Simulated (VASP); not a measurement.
Level of theory: HSE06 screened hybrid, VASP's PBE PAW potentials (set 64) (plane waves; VASP).

The input files of a VASP run:

**INCAR**
```
AEXX = 0.25
ALGO = Normal
EDIFF = 1E-5
ENCUT = 400
GGA = PE
HFSCREEN = 0.2
ISIF = 0
ISMEAR = 0
ISYM = 0
LASPH = .True.
LCHARG = .False.
LHFCALC = .True.
LREAL = Auto
LWAVE = .False.
NELECT = 258.0
NELM = 50
NELMIN = 4
PREC = Normal
PRECFOCK = Fast
SIGMA = 0.05
SYSTEM = BSi64
```

### KPOINTS
```
Automatic mesh
0
Gamma
1 1 1
0 0 0
```

POSCAR:
```
BSi64
1
   10.9370747004     0.0000000000     0.0000000000
    0.0000000000    10.9370747004     0.0000000000
    0.0000000000     0.0000000000    10.9370747004
Si B
64 1
Direct
  0.5000982176   0.9996268534   0.9994888388
  0.6256643842   0.1241697868   0.1242039310
  0.7501428610   0.2498851455   0.9995315680
  0.8749407056   0.3749692621   0.1243467974
  0.7501843866   0.9995287687   0.2498378511
  0.8746872774   0.1245752675   0.3748568086
  0.9995786497   0.9995809641   0.9995800929
  0.1245028317   0.1243438401   0.1239263832
  0.2492477786   0.2491247526   0.9985753211
  0.3751028744   0.3751860698   0.1216932983
  0.5010351390   0.5011543425   0.9984273634
  0.6256658013   0.6256717358   0.1242043038
  0.7504494491   0.7504064127   0.9997234505
  0.8750255738   0.8750659812   0.1247402356
  0.2489587750   0.9987008110   0.2486441960
  0.3754552825   0.1222524127   0.3741027545
  0.4975726411   0.2531578841   0.2520694771
  0.6278333248   0.3750099535   0.3748729192
  0.7512374361   0.5009053217   0.2490148742
  0.8750793810   0.6253688018   0.3749082152
  0.5010424581   0.9990283431   0.5008204065
  0.6261146906   0.1238862551   0.6257835951
  0.7510913187   0.2490484497   0.5010099655
  0.8750605779   0.3750073697   0.6252478883
  0.7506792883   0.9991870952   0.7506299384
  0.8750145313   0.1246886139   0.8750326773
  0.9993769105   0.5001274829   0.9992394592
  0.1238006718   0.6256838242   0.1239406907
  0.2498335576   0.7499225737   0.9994427024
  0.3750003714   0.8747228277   0.1242034608
  0.9987885786   0.2487226655   0.2487247830
  0.1222243341   0.3749587813   0.3743622746
  0.2525790549   0.4972734535   0.2517900411
  0.3744131865   0.6276539464   0.3744466257
  0.5007755045   0.7510702420   0.2489627711
  0.6252875279   0.8748967151   0.3748820511
  0.9991497570   0.9993506242   0.4999512347
  0.1234751037   0.1233305064   0.6264121300
  0.2519364184   0.2514723846   0.4971186681
  0.3749297102   0.3744590354   0.6269919583
  0.4971071576   0.4974796196   0.4965828022
  0.6253845438   0.6256036273   0.6257058740
  0.7500988777   0.7500342411   0.4999904196
  0.8748499004   0.8744677034   0.6254370388
  0.2500101378   0.9993268702   0.7503415671
  0.3750129135   0.1245085994   0.8746730117
  0.5011532216   0.2486357557   0.7507414668
  0.6253190927   0.3750186502   0.8746446252
  0.7501324301   0.5000107199   0.7500585575
  0.8746711986   0.6253576216   0.8747710843
  0.9996484350   0.7503713729   0.2498427373
  0.1245891703   0.8750685208   0.3749174368
  0.9990991933   0.5008953736   0.5008433277
  0.1243407553   0.6256881154   0.6255322860
  0.2489285217   0.7511524818   0.5007549201
  0.3749889237   0.8749952438   0.6250469693
  0.9995941091   0.2500348149   0.7503678012
  0.1246845356   0.3749712163   0.8748412917
  0.2490522271   0.5006103711   0.7505362045
  0.3750155673   0.6253135005   0.8743930408
  0.5000264970   0.7504074557   0.7501342712
  0.6253023638   0.8748407593   0.8751049619
  0.9996730495   0.7501597285   0.7504100604
  0.1245952623   0.8748219619   0.8750994964
  0.3726685925   0.3730271178   0.3792097456
```

POTCAR, in this order: Si B (PBE.64 set). Program: vasp_gam. Read from the step before: WAVECAR.

Output

**OSZICAR**
```
       N       E                     dE             d eps       ncg     rms          rms(c)
DAV:   1    -0.406436302386E+03   -0.40644E+03   -0.12723E+01   324   0.810E+00    0.195E+01
DAV:   2    -0.406526640524E+03   -0.90338E-01   -0.32489E-01   358   0.126E+00    0.126E+01
DAV:   3    -0.406513564935E+03    0.13076E-01   -0.27747E-02   342   0.330E-01    0.755E+00
DAV:   4    -0.406508232525E+03    0.53324E-02   -0.60314E-03   360   0.137E-01    0.439E+00
DAV:   5    -0.406506012677E+03    0.22198E-02   -0.92425E-04   374   0.678E-02    0.252E+00
DAV:   6    -0.406505307938E+03    0.70474E-03   -0.44886E-04   350   0.421E-02    0.142E+00
DAV:   7    -0.406505074124E+03    0.23381E-03   -0.93319E-05   342   0.204E-02    0.812E-01
DAV:   8    -0.406504996432E+03    0.77692E-04   -0.32565E-05   254   0.129E-02    0.465E-01
DAV:   9    -0.406504977831E+03    0.18601E-04   -0.17794E-05   214   0.871E-03    0.259E-01
DAV:  10    -0.406504974613E+03    0.32176E-05   -0.43692E-06   198   0.466E-03
   1 F= -.40650497E+03 E0= -.40650497E+03  d E =-.101126E-12
```

### OUTCAR
```
------------------------ aborting loop because EDIFF is reached ----------------------------------------
  volume of cell :     1308.29
      direct lattice vectors                 reciprocal lattice vectors
    10.937074700  0.000000000  0.000000000     0.091432127  0.000000000  0.000000000
     0.000000000 10.937074700  0.000000000     0.000000000  0.091432127  0.000000000
     0.000000000  0.000000000 10.937074700     0.000000000  0.000000000  0.091432127
 POSITION                                       TOTAL-FORCE (eV/Angst)
 -----------------------------------------------------------------------------------
      5.46961     10.93299     10.93148        -0.006733      0.008941      0.008866
      6.84294      1.35805      1.35843        -0.005081     -0.001294      0.002948
      8.20437      2.73301     10.93195        -0.010743     -0.001159      0.014082
      9.56929      4.10107      1.35999         0.002427     -0.002107      0.002977
      8.20482     10.93192      2.73250        -0.013238      0.021423     -0.000070
      9.56652      1.36249      4.09984         0.012472     -0.005408      0.004107
     10.93247     10.93249     10.93248         0.005130      0.004085     -0.001075
      1.36170      1.35996      1.35539         0.005764      0.004797      0.006727
      2.72604      2.72470     10.92149        -0.005436     -0.007499      0.021192
      4.10253      4.10344      1.33097         0.008486     -0.004272     -0.000395
      5.47986      5.48116     10.91987        -0.003620     -0.006585      0.021569
      6.84295      6.84302      1.35843        -0.002911     -0.012035      0.013857
      8.20772      8.20725     10.93405        -0.014440     -0.007845      0.001602
      9.57022      9.57066      1.36429        -0.002410     -0.005436     -0.006713
      2.72288     10.92287      2.71944        -0.002111      0.033937     -0.008160
      4.10638      1.33708      4.09159        -0.007029     -0.015963      0.005982
      5.44199      2.76881      2.75690         0.072836     -0.065025     -0.079035
      6.86666      4.10151      4.10001         0.015233     -0.005956     -0.004906
      8.21634      5.47844      2.72349        -0.027481      0.013500     -0.024399
      9.57081      6.83971      4.10040         0.000962     -0.009574     -0.004037
      5.47994     10.92645      5.47751         0.003417      0.021578      0.006454
      6.84786      1.35495      6.84424        -0.009704      0.009827     -0.019766
      8.21474      2.72386      5.47958        -0.020610     -0.008221     -0.001604
      9.57060      4.10148      6.83838         0.001090      0.000050     -0.003676
      8.21024     10.92818      8.20970        -0.015800      0.014371     -0.007352
      9.57010      1.36373      9.57030        -0.002747     -0.011206     -0.003124
     10.93026      5.46993     10.92876         0.016281     -0.009825      0.015703
      1.35402      6.84315      1.35555         0.006584     -0.009800      0.015957
      2.73245      8.20196     10.93098         0.003784     -0.001523      0.012894
      4.10141      9.56691      1.35842        -0.008029      0.008494      0.005873
     10.92383      2.72030      2.72032         0.026169     -0.008105     -0.014554
      1.33678      4.10095      4.09443        -0.008944      0.001311      0.003644
      2.76248      5.43872      2.75385        -0.060516      0.082081     -0.072758
      4.09498      6.86470      4.09535         0.005697      0.018789     -0.001081
      5.47702      8.21451      2.72292         0.014493     -0.027564     -0.020128
      6.83882      9.56881      4.10011        -0.005686     -0.000015      0.001461
     10.92778     10.92997      5.46800         0.016411      0.012771     -0.011266
      1.35046      1.34887      6.85112        -0.003686      0.001951     -0.014012
      2.75545      2.75037      5.43702        -0.084753     -0.079007      0.087525
      4.10063      4.09549      6.85746         0.011725      0.007950      0.028075
      5.43690      5.44097      5.43116         0.094128      0.080028      0.078685
      6.83988      6.84227      6.84339         0.007879     -0.000909      0.003873
      8.20389      8.20318      5.46843        -0.011087     -0.008241     -0.003498
      9.56830      9.56412      6.84045         0.001059      0.005337      0.005577
      2.73438     10.92971      8.20654         0.005353      0.010185     -0.007470
      4.10154      1.36176      9.56636        -0.008057     -0.003678      0.006425
      5.48115      2.71935      8.21092         0.003573     -0.001889     -0.026155
      6.83916      4.10161      9.56605        -0.002706     -0.005921      0.003211
      8.20425      5.46865      8.20345         0.000151     -0.003072     -0.010564
      9.56634      6.83958      9.56744         0.001555      0.005362     -0.004020
     10.93323      8.20687      2.73255         0.014111     -0.011422      0.005773
      1.36264      9.57069      4.10050        -0.010445      0.000247     -0.005647
     10.92722      5.47833      5.47776         0.018116      0.001041      0.000341
      1.35992      6.84320      6.84149         0.009793     -0.012747     -0.011969
      2.72255      8.21541      5.47679        -0.002314     -0.025815      0.005177
      4.10128      9.56989      6.83619         0.002642      0.002073      0.004049
     10.93264      2.73465      8.20683         0.006414      0.006542     -0.008452
      1.36368      4.10109      9.56820         0.000783      0.001743     -0.004489
      2.72390      5.47521      8.20867        -0.011899      0.023714     -0.015927
      4.10157      6.83910      9.56330        -0.008314     -0.006186      0.006657
      5.46883      8.20726      8.20427        -0.004093     -0.004950     -0.011362
      6.83898      9.56820      9.57109         0.008769      0.001469     -0.010541
     10.93350      8.20455      8.20729         0.003023     -0.002535     -0.008120
      1.36271      9.56799      9.57103        -0.010472     -0.001576     -0.010813
      4.07590      4.07983      4.14745        -0.015217     -0.009230      0.035874
 -----------------------------------------------------------------------------------
    total drift:                               -0.006086     -0.015362     -0.027833
  FREE ENERGIE OF THE ION-ELECTRON SYSTEM (eV)
  ---------------------------------------------------
  free  energy   TOTEN  =      -406.5049746135 eV

  energy  without entropy=     -406.5049746135  energy(sigma->0) =     -406.50497461

  exchange ACFDT corr.  =         0.00000000  see jH, gK, PRB 81, 115126
```
(Selected blocks of OUTCAR.)

File OUTCAR:
```
 val. band max:        5.3059689200   @ k =   0.0000   0.0000   0.0000

 cond. band min:       6.5524771154   @ k =   0.0000   0.0000   0.0000


 Fermi energy:         5.5671909960

 k-point     1 :       0.0000    0.0000    0.0000
  band No.  band energies     occupation
      1      -8.0729      2.00000
      2      -7.2581      2.00000
      3      -6.6419      2.00000
      4      -6.6353      2.00000
      5      -6.6320      2.00000
      6      -6.6031      2.00000
      7      -6.6028      2.00000
      8      -5.9376      2.00000
      9      -5.7635      2.00000
     10      -5.7485      2.00000
     11      -5.7410      2.00000
     12      -5.5632      2.00000
     13      -5.5625      2.00000
     14      -5.5457      2.00000
     15      -5.5449      2.00000
     16      -5.5441      2.00000
     17      -5.5364      2.00000
     18      -5.5314      2.00000
     19      -5.5290      2.00000
     20      -5.2744      2.00000
     21      -5.2740      2.00000
     22      -5.2735      2.00000
     23      -5.2381      2.00000
     24      -3.4709      2.00000
     25      -3.4361      2.00000
     26      -3.4142      2.00000
     27      -3.4094      2.00000
     28      -3.3145      2.00000
     29      -3.3140      2.00000
     30      -3.1373      2.00000
     31      -3.1351      2.00000
     32      -3.1335      2.00000
     33      -3.0940      2.00000
     34      -3.0934      2.00000
     35      -3.0646      2.00000
     36      -3.0636      2.00000
     37      -3.0626      2.00000
     38      -3.0583      2.00000
     39      -3.0533      2.00000
     40      -3.0487      2.00000
     41      -3.0472      2.00000
     42      -2.8140      2.00000
     43      -2.2608      2.00000
     44      -2.2604      2.00000
     45      -2.2601      2.00000
     46      -1.1358      2.00000
     47      -0.7943      2.00000
     48      -0.7811      2.00000
     49      -0.7741      2.00000
     50      -0.6942      2.00000
     51      -0.6929      2.00000
...
```

The cell is charged, with a uniform compensating background. The supercell is sampled at Γ alone, which is coarse: total energies, pressure and levels can be off, energies of defects by several tenths of an eV.

The cell is a supercell with a defect, built from Si (diamond): B_i, charge +1. The boron sits near a tetrahedral interstitial site. This isn't the lowest form of this defect, which has boron on a lattice site beside a silicon interstitial. The cell's shape comes from a PBE relaxation. The run is not spin-polarised, so no state with unpaired spins was tried.
